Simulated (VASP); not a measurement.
# Pt2Rh (P4_2/mnm) in VASP: a series of runs

One crystal, Pt2Rh, is run at these levels: PBEsol; tasks: single point, relaxation of cell and atoms.

All numbers are computed with VASP 6.6.1; they aren't measurements. Logs are shortened: lines on timing, memory, paths and dates and some standing lists are left out, and cuts for length are marked.

### 1 The structure

It takes space group P4_2/mnm (No. 136, tetragonal). The conventional cell has a = 5.267 Å, b = 5.267 Å, c = 4.254 Å, α = 90.00°, β = 90.00°, γ = 90.00°. Rh (site symmetry mmm) is surrounded by 6 Pt at 2.39 to 2.51 Å. Pt (site symmetry m2m) has 3 Rh at 2.39 to 2.51 Å and 1 Pt at 2.66 Å as nearest neighbours.

The cell was built by a generator and needn't be a form met in nature.

### 2 Single point, PBEsol

Contents of INCAR:

```
SYSTEM = Pt2Rh
ALGO = Normal
EDIFF = 1E-6
ENCUT = 520
GGA = PS
ISIF = 2
ISMEAR = -1
LASPH = .True.
LCHARG = .False.
LREAL = .False.
LWAVE = .False.
NBANDS = 44
NELM = 100
PREC = Accurate
SIGMA = 0.1
```

Contents of KPOINTS:

```
k-points
0
Gamma
  4 4 5
  0 0 0
```

Contents of POSCAR:

```
Pt2Rh
1.0
    5.2674728793      0.0000000000      0.0000000000
    0.0000000000      5.2674728793      0.0000000000
    0.0000000000      0.0000000000      4.2539988127
Rh Pt
2 4
Direct
    0.0000000000      0.0000000000      0.0000000000
    0.5000000000      0.5000000000      0.5000000000
    0.3214525387      0.3214525387      0.0000000000
    0.1785474613      0.8214525387      0.5000000000
    0.6785474613      0.6785474613      0.0000000000
    0.8214525387      0.1785474613      0.5000000000
```

Potentials or basis: VASP PAW PBE potentials, release 64 (Rh_pv, Pt).

Run with:

```bash
$ cat potpaw_PBE.64/Rh_pv/POTCAR potpaw_PBE.64/Pt/POTCAR > POTCAR
$ mpirun -np 1 vasp_std > vasp.out
```

OUTCAR:

```text
SYSTEM = Pt2Rh
   EDIFF = 1E-6
   ENCUT = 520
   GGA = PS
   ISIF = 2
   ISMEAR = -1
   LASPH = .True.
   LREAL = .False.
   NELM = 100
   PREC = Accurate

 ion  position               nearest neighbor table
   1  0.000  0.000  0.000-   3 2.39   5 2.39   4 2.51   6 2.51   4 2.51   6 2.51
   2  0.500  0.500  0.500-   4 2.39   6 2.39   5 2.51   3 2.51   3 2.51   5 2.51
   3  0.321  0.321  0.000-   1 2.39   2 2.51   2 2.51   5 2.66   6 3.47   4 3.47   4 3.47   6 3.47
                             4 3.47   4 3.47   6 3.47   6 3.47
   4  0.179  0.821  0.500-   2 2.39   1 2.51   1 2.51   6 2.66   3 3.47   5 3.47   3 3.47   5 3.47
                             3 3.47   3 3.47   5 3.47   5 3.47
   5  0.679  0.679  0.000-   1 2.39   2 2.51   2 2.51   3 2.66   6 3.47   4 3.47   4 3.47   6 3.47
                             6 3.47   6 3.47   4 3.47   4 3.47
   6  0.821  0.179  0.500-   2 2.39   1 2.51   1 2.51   4 2.66   5 3.47   3 3.47   3 3.47   5 3.47
                             5 3.47   5 3.47   3 3.47   3 3.47

  LATTYP: Found a simple tetragonal cell.
 ALAT       =     5.2674728793
 C/A-ratio  =     0.8075976678

  Lattice vectors:

 A1 = (   5.2674728793,   0.0000000000,   0.0000000000)
 A2 = (   0.0000000000,   5.2674728793,   0.0000000000)
 A3 = (   0.0000000000,   0.0000000000,   4.2539988127)

Analysis of symmetry for initial positions (statically):
=====================================================================
 Subroutine PRICEL returns:
 Original cell was already a primitive cell.

 Routine SETGRP: Setting up the symmetry group for a
 simple tetragonal supercell.

 Subroutine GETGRP returns: Found 16 space group operations
 (whereof  8 operations were pure point group operations)
 out of a pool of 16 trial point group operations.

The static configuration has the point symmetry D_2h.
 The point group associated with its full space group is D_4h.

Analysis of symmetry for dynamics (positions and initial velocities):
=====================================================================
 Subroutine PRICEL returns:
 Original cell was already a primitive cell.

 Routine SETGRP: Setting up the symmetry group for a
 simple tetragonal supercell.

 Subroutine GETGRP returns: Found 16 space group operations
 (whereof  8 operations were pure point group operations)
 out of a pool of 16 trial point group operations.

The dynamic configuration has the point symmetry D_2h.
 The point group associated with its full space group is D_4h.

 Subroutine INISYM returns: Found 16 space group operations
 (whereof  8 operations are pure point group operations),
 and found     1 'primitive' translations

----------------------------------------------------------------------------------------

                                     Primitive cell

  volume of cell :     118.0326

  direct lattice vectors                    reciprocal lattice vectors
     5.267472879  0.000000000  0.000000000     0.189844357  0.000000000  0.000000000
     0.000000000  5.267472879  0.000000000     0.000000000  0.189844357  0.000000000
     0.000000000  0.000000000  4.253998813     0.000000000  0.000000000  0.235072938

  length of vectors
     5.267472879  5.267472879  4.253998813     0.189844357  0.189844357  0.235072938

  position of ions in fractional coordinates (direct lattice)
     0.000000000  0.000000000  0.000000000
     0.500000000  0.500000000  0.500000000
     0.321452539  0.321452539  0.000000000
     0.178547461  0.821452539  0.500000000
     0.678547461  0.678547461  0.000000000
     0.821452539  0.178547461  0.500000000

  ion indices of the primitive-cell ions
   primitive index   ion index
                 1           1
                 2           2
                 3           3
                 4           4
                 5           5
                 6           6

----------------------------------------------------------------------------------------

 KPOINTS: k-points

Automatic generation of k-mesh.
 Grid dimensions read from file:
 generate k-points for:    4    4    5

 Generating k-lattice:

  Cartesian coordinates                     Fractional coordinates (reciprocal lattice)
     0.047461089  0.000000000  0.000000000     0.250000000  0.000000000  0.000000000
     0.000000000  0.047461089  0.000000000     0.000000000  0.250000000  0.000000000
     0.000000000  0.000000000  0.047014588     0.000000000  0.000000000  0.200000000

  Length of vectors
     0.047461089  0.047461089  0.047014588

  Shift w.r.t. Gamma in fractional coordinates (k-lattice)
     0.000000000  0.000000000  0.000000000

 Subroutine IBZKPT returns following result:
 ===========================================

 Found     18 irreducible k-points:

 Following reciprocal coordinates:
            Coordinates               Weight
  0.000000  0.000000  0.000000      1.000000
  0.250000  0.000000  0.000000      4.000000
  0.500000  0.000000  0.000000      2.000000
  0.250000  0.250000  0.000000      4.000000
  0.500000  0.250000  0.000000      4.000000
  0.500000  0.500000  0.000000      1.000000
[... 10 lines left out ...]
  0.500000  0.250000  0.400000      8.000000
  0.500000  0.500000  0.400000      2.000000
   k-points           NKPTS =     18   k-points in BZ     NKDIM =     18   number of bands    NBANDS=     44
   number of dos      NEDOS =    301   number of ions     NIONS =      6
   total plane-waves  NPLWV =  51200
   dimension x,y,z NGX =    40 NGY =   40 NGZ =   32
   dimension x,y,z NGXF=    80 NGYF=   80 NGZF=   64
   ions per type =               2   4
   NGX,Y,Z   is equivalent  to a cutoff of  12.62, 12.62, 12.51 a.u.
   NGXF,Y,Z  is equivalent  to a cutoff of  25.25, 25.25, 25.01 a.u.
 SYSTEM =  Pt2Rh
   PREC   = accura    normal or accurate (medium, high low for compatibility)
   ISTART =      0    job   : 0-new  1-cont  2-samecut
   ICHARG =      2    charge: 1-file 2-atom 10-const
   ISPIN  =      1    spin polarized calculation?
   LNONCOLLINEAR =      F non collinear calculations
   LSORBIT =      F    spin-orbit coupling
   LASPH  =      T    aspherical Exc in radial PAW
   ENCUT  =  520.0 eV  38.22 Ry    6.18 a.u.   9.79  9.79  7.91*2*pi/ulx,y,z
   NELM   =    100;   NELMIN=  2; NELMDL= -5     # of ELM steps
   EDIFF  = 0.1E-05   stopping-criterion for ELM
   LREAL  =      F    real-space projection
   EDIFFG = 0.1E-04   stopping-criterion for IOM
   NSW    =      0    number of steps for IOM
   IBRION =     -1    ionic relax: 0-MD 1-quasi-New 2-CG
   NFREE  =      0    steps in history (QN), initial steepest desc. (CG)
   ISIF   =      2    stress and relaxation
   ISYM   =      2    0-nonsym 1-usesym 2-fastsym
   POTIM  = 0.5000    time-step for ionic-motion
   TEBEG  =    0.0;   TEEND  =   0.0 temperature during run
   PSTRESS=    0.0 pullay stress
   NELECT =      70.0000    total number of electrons
   NUPDOWN=      -1.0000    fix difference up-down
   EMIN   =  10.00;   EMAX   =-10.00  energy-range for DOS
   EFERMI =   0.00;   METHOD = LEGACY
   ISMEAR =    -1;   SIGMA  =   0.10  broadening in eV -4-tet -1-fermi 0-gaus
   EFERMI_NEDOS =   21; number of points for ismear=-14 and -15
   IALGO  =     38    algorithm
   IMIX   =      4    mixing-type and parameters
     AMIX     =   0.40;   BMIX     =  1.00
     AMIX_MAG =   1.60;   BMIX_MAG =  1.00
  volume/ion in A,a.u.               =      19.67       132.75
  Fermi-wavevector in a.u.,A,eV,Ry     =   1.375435  2.599196 25.739807  1.891822
  Thomas-Fermi vector in A             =   2.500771
   LORBIT       =      0    0 simple, 1 ext, 2 COOP (PROOUT), +10 PAW based schemes
   GGA     = PS    functional components
   LHFCALC =     F    Hartree Fock is set to
   AEXX    =    0.0000 exact exchange contribution
   IVDW    =     0    specifies the selected vdW correction
   LEPSILON=     F    determine dielectric tensor
   LRPA    =     F    only Hartree local field effects (RPA)
 non-spin polarized calculation
  energy-cutoff  :      520.00
  volume of cell :      118.03
 maximum number of plane-waves:      3200
 NGX is ok and might be reduce to    40
   NGX = 19   NGY = 19   NGZ = 15

 number of electron      69.9999978 magnetization

 Free energy of the ion-electron system (eV)
  ---------------------------------------------------
  ext. energy  EPLUGINS =         0.00000000
  ---------------------------------------------------
  free energy    TOTEN  =       -37.04191553 eV

  energy without entropy =      -36.66643192  energy(sigma->0) =      -36.85417372

 E-fermi :   6.6450     XC(G=0): -11.7994

 val. band max:        6.6287357725   @ k =   0.5000   0.2500   0.0000
 cond. band min:       6.6461953797   @ k =   0.5000   0.0000   0.0000
 fundamental gap:      0.0174596072
 Fermi energy:         6.6450263054

 k-point     1 :       0.0000    0.0000    0.0000
  band No.  band energies     occupation
      1     -40.1459      2.00000
      2     -40.1459      2.00000
      3     -40.0720      2.00000
      4     -40.0671      2.00000
      5     -39.7717      2.00000
      6     -39.7717      2.00000
[... 36 lines left out ...]
     43      13.1547      0.00000
     44      13.1547      0.00000

 k-point     2 :       0.2500    0.0000    0.0000
  band No.  band energies     occupation
      1     -40.1460      2.00000
      2     -40.1460      2.00000
      3     -40.0712      2.00000
      4     -40.0678      2.00000
      5     -39.7717      2.00000
      6     -39.7717      2.00000
[... 36 lines left out ...]
     43      12.2715      0.00000
     44      12.5938      0.00000

 k-point     3 :       0.5000    0.0000    0.0000
  band No.  band energies     occupation
      1     -40.1461      2.00000
      2     -40.1461      2.00000
      3     -40.0695      2.00000
      4     -40.0695      2.00000
      5     -39.7717      2.00000
      6     -39.7717      2.00000
[... 694 lines left out ...]
     43      10.9941      0.00000
     44      10.9941      0.00000

 k-point    18 :       0.5000    0.5000    0.4000
  band No.  band energies     occupation
      1     -40.1461      2.00000
      2     -40.1461      2.00000
      3     -40.0728      2.00000
      4     -40.0728      2.00000
      5     -39.7685      2.00000
      6     -39.7685      2.00000
[... 36 lines left out ...]
     43      10.0161      0.00000
     44      10.0161      0.00000

------------------------ aborting loop because EDIFF is reached ----------------------------------------

  FORCE on cell =-STRESS in cart. coord.  units (eV):
  Direction    XX          YY          ZZ          XY          YZ          ZX
  --------------------------------------------------------------------------------------
  -------------------------------------------------------------------------------------
  Total       -0.0373371     -0.0373371     -0.1464929     -0.0000000      0.0000000      0.0000000
  in kB       -0.5068152     -0.5068152     -1.9884986     -0.0000000      0.0000000      0.0000000
  external PRESSURE =      -1.0007097 kB  Pullay stress =       0.0000000 kB

 VOLUME and BASIS-vectors are now :
 -----------------------------------------------------------------------------
  energy-cutoff  :      520.00
  volume of cell :      118.03
      direct lattice vectors                 reciprocal lattice vectors
     5.267472879  0.000000000  0.000000000     0.189844357  0.000000000  0.000000000
     0.000000000  5.267472879  0.000000000     0.000000000  0.189844357  0.000000000
     0.000000000  0.000000000  4.253998813     0.000000000  0.000000000  0.235072938

 POSITION                                       TOTAL-FORCE (eV/Angst)
 -----------------------------------------------------------------------------------
      0.00000      0.00000      0.00000        -0.000000      0.000000      0.000000
      2.63374      2.63374      2.12700        -0.000000      0.000000      0.000000
      1.69324      1.69324      0.00000         0.021405      0.021405     -0.000000
      0.94049      4.32698      2.12700        -0.021405      0.021405     -0.000000
      3.57423      3.57423      0.00000        -0.021405     -0.021405      0.000000
      4.32698      0.94049      2.12700         0.021405     -0.021405      0.000000
 -----------------------------------------------------------------------------------
    total drift:                               -0.000000      0.000000     -0.000000

  FREE ENERGIE OF THE ION-ELECTRON SYSTEM (eV)
  ---------------------------------------------------
  free  energy   TOTEN  =       -37.0419155322 eV

  energy  without entropy=      -36.6664319164  energy(sigma->0) =      -36.85417372
```

Wall time 74 s (1 thread of Intel Xeon Platinum 8488C (Sapphire Rapids), shared host); peak memory 0.25 GiB.

Results:

```
Free energy            : -37.0419 eV
Pressure               : -0.1 GPa
Largest force          : 0.030 eV/Å
Band gap on the k mesh : none (metal or under the smearing width)
```

Forces in eV/Å, atoms in the order of the input:
```
Rh   0.000  0.000  0.000
Rh   0.000  0.000  0.000
Pt   0.021  0.021  0.000
Pt  -0.021  0.021  0.000
Pt  -0.021 -0.021  0.000
Pt   0.021 -0.021  0.000
```

Caveat: the PAW data sets were made with another functional, which shifts forces and pressure a little.

(Continued in part 2 of 2.)
